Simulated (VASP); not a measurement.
```yaml
crystal:
  lattice:
    - [0.00000, 2.13142, 2.04483]
    - [2.02161, 0.00000, 2.04483]
    - [2.02161, 2.13142, 0.00000]
  atoms:
    - { symbol: V, position: [0.00000, 0.00000, 0.00000] }
    - { symbol: N, position: [0.47649, 0.52351, 0.52351] }
```

The base run (VASP): PBE GGA, plane waves, VASP's PBE PAW potentials (set 64). Settings: 520 eV cut-off, 14×14×14 Γ-centred mesh, first-order Methfessel-Paxton smearing of 0.10 eV, potentials V_sv N.

One setting is varied; ΔE counts from the most expensive setting. The base run took about 60 core-seconds. Times come from single runs on busy shared machines, so they are rough: good to a factor of about 2.

Pressures at a finite cut-off, here 520 eV, hold a Pulay part, which wasn't tested here.

```json
[
 {"setting": "KPOINTS 5×5×5 Γ-centred mesh", "cost over the base run": "about 1/10", "electronic steps": "14", "ΔE (meV/atom)": "-23.2", "pressure (GPa)": "0.20"},
 {"setting": "KPOINTS 7×7×7 Γ-centred mesh", "cost over the base run": "about 1/6", "electronic steps": "14", "ΔE (meV/atom)": "-0.2", "pressure (GPa)": "0.84"},
 {"setting": "KPOINTS 8×8×8 Γ-centred mesh", "cost over the base run": "about 1/4", "electronic steps": "14", "ΔE (meV/atom)": "-1.1", "pressure (GPa)": "0.78"},
 {"setting": "KPOINTS 9×9×9 Γ-centred mesh", "cost over the base run": "about 1/3", "electronic steps": "14", "ΔE (meV/atom)": "4.6", "pressure (GPa)": "0.97"},
 {"setting": "KPOINTS 10×10×10 Γ-centred mesh", "cost over the base run": "about 1/2", "electronic steps": "14", "ΔE (meV/atom)": "-3.6", "pressure (GPa)": "0.67"},
 {"setting": "KPOINTS 11×11×11 Γ-centred mesh", "cost over the base run": "within a factor of 2", "electronic steps": "13", "ΔE (meV/atom)": "1.1", "pressure (GPa)": "0.87"},
 {"setting": "base run", "cost over the base run": "reference", "electronic steps": "14", "ΔE (meV/atom)": "0.3", "pressure (GPa)": "0.83"},
 {"setting": "KPOINTS 18×18×18 Γ-centred mesh", "cost over the base run": "about 2 times", "electronic steps": "14", "ΔE (meV/atom)": "0.0", "pressure (GPa)": "0.83"}
]
```

Left out are runs that failed, have no time on record or changed the cell.

The compound is VN in the rock salt structure, which distorts at low temperature. The cell was not relaxed at this level, it is distorted from the ideal structure.
